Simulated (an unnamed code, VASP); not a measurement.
# InGa2As3 in two plane-wave programs, part 2 of 2

Aim: how closely do two programs agree when they are given the same cell, functional and k mesh? The cell is taken from a series of runs on this material, whose earlier steps may have relaxed, scaled, displaced or heated it; both programs get it as it stands.

VASP 6.6.1 and the unnamed code.

So far: Set-up; the unnamed code: single point, HSE06.

## 3. VASP: single point, HSE06

Level of this step: HSE06; plane waves and PAW (In_d, As, Ga_d) (VASP).

The same cell, functional, mesh and smearing now go to VASP, with its own data sets.

Lines of VASP's logs that name or quote its potential files are left out.

The run reads the wave functions of an earlier VASP run, which isn't shown here.

INCAR reads:

```
SYSTEM = InGa2As3
PREC = Accurate
ENCUT = 400
EDIFF = 1E-06
NELM = 100
ISMEAR = -1
SIGMA = 0.03
LREAL = .FALSE.
ALGO = Normal
LHFCALC = .TRUE.
AEXX = 0.25
GGA = PE
HFSCREEN = 0.208
LASPH = .TRUE.
NBANDS = 66
PRECFOCK = Fast
LORBIT = 11
LWAVE = .FALSE.
LCHARG = .FALSE.
KPAR = 4
NCORE = 4
ISIF = 2
```

POSCAR reads:

```
InGa2As3
1.0
    4.0998049617      0.0000000000      0.0000000000
    0.0000000000      4.0997602379      0.0000000000
    0.0000000000      0.0000000000     17.4545364777
In As Ga
2 6 4
Direct
    0.0000000000      0.0000000000      0.0464998106
    0.5000000000      0.5000000000      0.2294969472
    0.5000000000      0.0000000000      0.1379990857
    0.0000000000      0.5000000000      0.3217696656
    0.5000000000      0.0000000000      0.4796056968
    0.0000000000      0.5000000000      0.6379725362
    0.5000000000      0.0000000000      0.7963573513
    0.0000000000      0.5000000000      0.9542182595
    0.0000000000      0.0000000000      0.4002915621
    0.5000000000      0.5000000000      0.5587840139
    0.0000000000      0.0000000000      0.7171678350
    0.5000000000      0.5000000000      0.8756871783
```

KPOINTS reads:

```
Automatic mesh
0
Gamma
4 4 2
0 0 0
```

Potentials, in the order of the species: In_d, As and Ga_d (PBE family, release 64).

Run with:

```
mpirun -np 16 vasp_std
```

Numbers of over 12 decimals in the logs are rounded to 6 here.

Output:

```text
[banner, memory and clock lines left out]
running   16 mpi-ranks, on    1 nodes
 distrk:  each k-point on    4 cores,    4 groups
 distr:  one band on    4 cores,    1 groups

 POSCAR found type information on POSCAR InAsGa
 POSCAR found :  3 types and      12 ions
|                                                                             |
|           W    W    AA    RRRRR   N    N  II  N    N   GGGG   !!!           |
|           W    W   A  A   R    R  NN   N  II  NN   N  G    G  !!!           |
|           W    W  A    A  R    R  N N  N  II  N N  N  G       !!!           |
|           W WW W  AAAAAA  RRRRR   N  N N  II  N  N N  G  GGG   !            |
|           WW  WW  A    A  R   R   N   NN  II  N   NN  G    G                |
|           W    W  A    A  R    R  N    N  II  N    N   GGGG   !!!           |
|                                                                             |
|     Inconsistent Bravais lattice types found for crystalline and            |
|     reciprocal lattice:                                                     |
|                                                                             |
|        Crystalline: simple tetragonal                                       |
|        Reciprocal : simple orthorhombic                                     |
|                    (instead of simple tetragonal)                           |
|                                                                             |
|     In most cases this is due to inaccuracies in the specification of       |
|     the crytalline lattice vectors.                                         |
|                                                                             |
|     Suggested SOLUTIONS:                                                    |
|      ) Refine the lattice parameters of your structure,                     |
|      ) and/or try changing SYMPREC.                                         |
|                                                                             |

 LDA part: xc-table for (Slater+PW92), standard interpolation
 found WAVECAR, reading the header
 POSCAR, INCAR and KPOINTS ok, starting setup
 FFT: planning ... GRIDC
 FFT: planning ... GRID_SOFT
 FFT: planning ... GRID
 reading WAVECAR
 the WAVECAR file was read successfully
 initial charge from wavefunction
 entering main loop
       N       E                     dE             d eps       ncg     rms          rms(c)
DAV:   1    -0.573813985752E+02   -0.57381E+02   -0.42839E+00  3520   0.196E+01    0.634E+00
DAV:   2    -0.574236151652E+02   -0.42217E-01   -0.60293E-01  2904   0.496E+00    0.542E+00
DAV:   3    -0.574171579988E+02    0.64572E-02   -0.58056E-02  3440   0.159E+00    0.423E+00
DAV:   4    -0.574139660171E+02    0.31920E-02   -0.54304E-03  2796   0.487E-01    0.264E+00
DAV:   5    -0.574129340219E+02    0.10320E-02   -0.11007E-03  3186   0.168E-01    0.164E+00
DAV:   6    -0.574126432441E+02    0.29078E-03   -0.28170E-04  2846   0.874E-02    0.100E+00
DAV:   7    -0.574125471154E+02    0.96129E-04   -0.56198E-05  2966   0.442E-02    0.610E-01
DAV:   8    -0.574125141844E+02    0.32931E-04   -0.16247E-05  2814   0.236E-02    0.365E-01
DAV:   9    -0.574125043882E+02    0.97962E-05   -0.56110E-06  2376   0.139E-02    0.219E-01
DAV:  10    -0.574125022009E+02    0.21872E-05   -0.21531E-06  2104   0.825E-03    0.131E-01
DAV:  11    -0.574125021396E+02    0.61278E-07   -0.80307E-07  1542   0.700E-03
   1 F= -.57412502E+02 E0= -.57412502E+02  d E =-.268306E-07
```

Parts of OUTCAR (step 3):

```text
ion  position               nearest neighbor table
   1  0.000  0.000  0.046-   3 2.60   3 2.60   8 2.61   8 2.61
   2  0.500  0.500  0.229-   3 2.60   3 2.60   4 2.61   4 2.61
   3  0.500  0.000  0.138-   2 2.60   2 2.60   1 2.60   1 2.60
   4  0.000  0.500  0.322-   9 2.47   9 2.47   2 2.61   2 2.61
   5  0.500  0.000  0.480-  10 2.47  10 2.47   9 2.47   9 2.47
   6  0.000  0.500  0.638-  10 2.47  10 2.47  11 2.47  11 2.47
   7  0.500  0.000  0.796-  11 2.47  11 2.47  12 2.47  12 2.47
   8  0.000  0.500  0.954-  12 2.47  12 2.47   1 2.61   1 2.61
   9  0.000  0.000  0.400-   4 2.47   4 2.47   5 2.47   5 2.47
  10  0.500  0.500  0.559-   5 2.47   5 2.47   6 2.47   6 2.47
  11  0.000  0.000  0.717-   7 2.47   7 2.47   6 2.47   6 2.47
  12  0.500  0.500  0.876-   8 2.47   8 2.47   7 2.47   7 2.47

  LATTYP: Found a simple tetragonal cell.
 ALAT       =     4.0998049617
 C/A-ratio  =     4.2574065451

 Subroutine GETGRP returns: Found  4 space group operations
 (whereof  4 operations were pure point group operations)

The static configuration has the point symmetry C_2v.

 Found     18 irreducible k-points:

   k-points           NKPTS =     18   k-points in BZ     NKDIM =     32   number of bands    NBANDS=     66

   dimension x,y,z NGX =    28 NGY =   28 NGZ =  120
   dimension x,y,z NGXF=    56 NGYF=   56 NGZF=  240

   ENCUT  =  400.0 eV  29.40 Ry    5.42 a.u.   6.69  6.69 28.46*2*pi/ulx,y,z

   NELECT =     108.0000    total number of electrons

 k-points in reciprocal lattice and weights: Automatic mesh
   0.00000000  0.00000000  0.00000000       0.031
   0.25000000  0.00000000  0.00000000       0.062
   0.50000000  0.00000000  0.00000000       0.031
   0.00000000  0.25000000  0.00000000       0.062
   0.25000000  0.25000000  0.00000000       0.125
   0.50000000  0.25000000  0.00000000       0.062
   0.00000000  0.50000000  0.00000000       0.031
   0.25000000  0.50000000  0.00000000       0.062
   0.50000000  0.50000000  0.00000000       0.031
[...]
0.25000000  0.50000000  0.50000000       0.062
   0.50000000  0.50000000  0.50000000       0.031

  exchange ACFDT corr.  =         0.00000000  see jH, gK, PRB 81, 115126

 average (electrostatic) potential at core
       1 -90.8100       2 -90.8101       3 -46.2333       4 -46.3422       5 -46.4512
       6 -46.4550       7 -46.4509       8 -46.3420       9 -59.2923      10 -59.2720
      11 -59.2719      12 -59.2919

 E-fermi :   4.1876

 k-point     1 :       0.0000    0.0000    0.0000
  band No.  band energies     occupation
    ...
     50       2.7447      2.00000
     51       2.7447      2.00000
     52       3.6444      2.00000
     53       3.7271      2.00000
     54       3.7272      2.00000
     55       4.6263      0.00000
     56       5.6215      0.00000
     57       5.6785      0.00000
     58       6.0199      0.00000
     59       6.1205      0.00000
    ...

 k-point     2 :       0.2500    0.0000    0.0000
  band No.  band energies     occupation
    ...
     50       2.7461      2.00000
     51       2.7708      2.00000
     52       2.8569      2.00000
     53       2.9278      2.00000
     54       3.4927      2.00000
     55       5.7432      0.00000
     56       5.8973      0.00000
     57       6.1946      0.00000
     58       6.4090      0.00000
     59       6.6918      0.00000
    ...

 k-point     3 :       0.5000    0.0000    0.0000
  band No.  band energies     occupation
    ...
     50       2.1874      2.00000
     51       2.2301      2.00000
     52       2.2502      2.00000
     53       2.9344      2.00000
     54       2.9859      2.00000
     55       5.7770      0.00000
     56       5.7895      0.00000
     57       5.9677      0.00000
     58       6.0005      0.00000
     59       7.1289      0.00000
    ...

  Total        1.3378671      1.3398901      0.0824653      0.0000000      0.0000000      0.0000000
  in kB        7.3062342      7.3172820      0.4503518      0.0000000      0.0000000      0.0000000
  external PRESSURE =       5.0246227 kB  Pullay stress =       0.0000000 kB

  energy-cutoff  :      400.00
  volume of cell :      293.38
      direct lattice vectors                 reciprocal lattice vectors
     4.099804962  0.000000000  0.000000000     0.243914042  0.000000000  0.000000000
     0.000000000  4.099760238  0.000000000     0.000000000  0.243916703  0.000000000
     0.000000000  0.000000000 17.454536478     0.000000000  0.000000000  0.057291696

 POSITION                                       TOTAL-FORCE (eV/Angst)
 -----------------------------------------------------------------------------------
      0.00000      0.00000      0.81163         0.000000      0.000000      0.002456
      2.04990      2.04988      4.00576         0.000000      0.000000     -0.001678
      2.04990      0.00000      2.40871         0.000000      0.000000     -0.000436
      0.00000      2.04988      5.61634         0.000000      0.000000     -0.023542
      2.04990      0.00000      8.37130         0.000000      0.000000      0.001775
      0.00000      2.04988     11.13551         0.000000      0.000000      0.000597
      2.04990      0.00000     13.90005         0.000000      0.000000     -0.001687
      0.00000      2.04988     16.65544         0.000000      0.000000      0.022986
      0.00000      0.00000      6.98690         0.000000      0.000000     -0.003102
      2.04990      2.04988      9.75332         0.000000      0.000000     -0.001638
      0.00000      0.00000     12.51783         0.000000      0.000000      0.002083
      2.04990      2.04988     15.28471         0.000000      0.000000      0.002186
 -----------------------------------------------------------------------------------
    total drift:                               -0.000006     -0.000036      0.000597

  FREE ENERGIE OF THE ION-ELECTRON SYSTEM (eV)
  ---------------------------------------------------
  free  energy   TOTEN  =       -57.4125021396 eV

  energy  without entropy=      -57.4125021128  energy(sigma->0) =      -57.41250213

 total charge
# of ion       s       p       d       tot
------------------------------------------
    1        0.858   0.775   9.907  11.540
    2        0.858   0.775   9.907  11.540
    3        1.222   1.645   0.023   2.890
    4        1.220   1.637   0.026   2.883
    5        1.219   1.627   0.030   2.876
    6        1.219   1.628   0.030   2.877
    7        1.219   1.627   0.030   2.876
    8        1.220   1.637   0.026   2.883
    9        0.836   0.768  10.007  11.611
   10        0.837   0.773  10.005  11.614
   11        0.837   0.773  10.005  11.614
   12        0.836   0.768  10.007  11.611
--------------------------------------------------
tot         12.381  14.432  60.002  86.816

[... 3 further parts left out ...]
```

The run ends at a pressure of 0.50 GPa, with forces up to 0.024 eV/Å.

## 4. Differences

Known differences besides the potentials themselves: exact exchange at q = 0 is treated differently, which shows on coarse meshes; VASP keeps PBE cores, the unnamed code makes them for the functional; the data sets hold 168 valence electrons in the unnamed code (on its PAW soft_1 files) and 108 in VASP; the cutoff is 420 eV in the unnamed code and 400 eV in VASP; VASP takes a coarser grid for exact exchange (PRECFOCK = Fast). Total energies have different zeros and are not compared.

The two programs side by side:

```
              quantity  unnamed  VASP  difference
gap on the k mesh (eV)   0.903  0.899      +0.004
```

A gap on the mesh is an upper bound, since the band edges may lie between its points.

## 5. Summary of results

- difference in gap on the k mesh (single point, HSE06): 0.0039 eV

The difference in gap on the k mesh is 0.0039 eV (single point, HSE06), within the 0.08 eV picked in this series as the mark of a large difference. The data sets hold unlike numbers of valence electrons (168 in the unnamed code and 108 in VASP), so part of the differences may come from the potentials. How closely two codes agree says nothing of how well the functional describes the real material.

[Lines on the potential files, build, host, timing and source positions are cut from VASP's logs without a mark.]

[Logs are printed without paths, hosts, clocks, repeated set-up lines and the standing remarks that a program may print on its own settings, such as how far it seeks lower states.]

[Hosts, paths, dates, database ids (printed as entryN), source tags and the programs' standing remarks are cut or masked in the printed files.]

[VASP runs that did not converge can be left out without a line of their own.]
